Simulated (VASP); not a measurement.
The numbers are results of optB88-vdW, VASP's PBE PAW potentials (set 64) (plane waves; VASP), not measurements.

The input files of a VASP run:

**KPOINTS**
```
Automatic mesh
0
Gamma
6 6 4
0 0 0
```

### INCAR
```
# general
SYSTEM    =  PbI2
PREC      =  Accurate
ENCUT     =  520
LREAL     =  .FALSE.
LASPH     =  .TRUE.

# electronic loop
EDIFF     =  1E-7
NELM      =  100
ALGO      =  Normal
LMAXMIX   =  4

# smearing
ISMEAR    =  -5

# functional
GGA       =  BO
LUSE_VDW  =  .TRUE.
AGGAC     =  0.0
PARAM1    =  0.1833333333
PARAM2    =  0.22

# ions
ISIF      =  2

# output
LWAVE     =  .FALSE.
LCHARG    =  .TRUE.
LORBIT    =  11
NEDOS     =  601

# other
LEFG      =  .TRUE.
```

File POSCAR:
```
PbI2
1
    2.3001427128    -3.9839642061     0.0000000000
    2.3001427128     3.9839642061     0.0000000000
    0.0000000000     0.0000000000     7.0532446881
Pb I
1 2
Direct
  0.0000000000   0.0000000000   0.0000000000
  0.3333330000   0.6666670000   0.2689724289
  0.6666670000   0.3333330000   0.7310275711
```

POTCAR, in this order: Pb_d I (PBE.64 set). Program: vasp_std.

Unless said otherwise, spin-orbit coupling is left out, though it shifts the bands of the heavy elements here.

Task: Predict the energy per atom (σ→0), band gap (on the k-mesh).

Result: 
| Quantity | Value |
|---|---|
| energy per atom (σ→0) | -0.504 eV/atom |
| band gap (on the k-mesh) | 2.17 eV |

File OSZICAR:
```
...
DAV:   7    -0.150774181197E+01    0.45996E-02   -0.19449E-01  1062   0.216E+00    0.105E+00
DAV:   8    -0.151089803431E+01   -0.31562E-02   -0.22761E-02   910   0.142E+00    0.209E-01
DAV:   9    -0.151095022491E+01   -0.52191E-04   -0.42916E-03   922   0.478E-01    0.842E-02
DAV:  10    -0.151110256793E+01   -0.15234E-03   -0.48086E-04   908   0.177E-01    0.320E-02
DAV:  11    -0.151112922832E+01   -0.26660E-04   -0.56384E-05   938   0.522E-02    0.133E-02
DAV:  12    -0.151112974324E+01   -0.51492E-06   -0.13211E-05  1024   0.215E-02    0.440E-03
DAV:  13    -0.151112970980E+01    0.33443E-07   -0.92483E-07   974   0.568E-03
   1 F= -.15111297E+01 E0= -.15111297E+01  d E =0.000000E+00
```

The compound is PbI2 in the 1T layered structure. It was relaxed first.
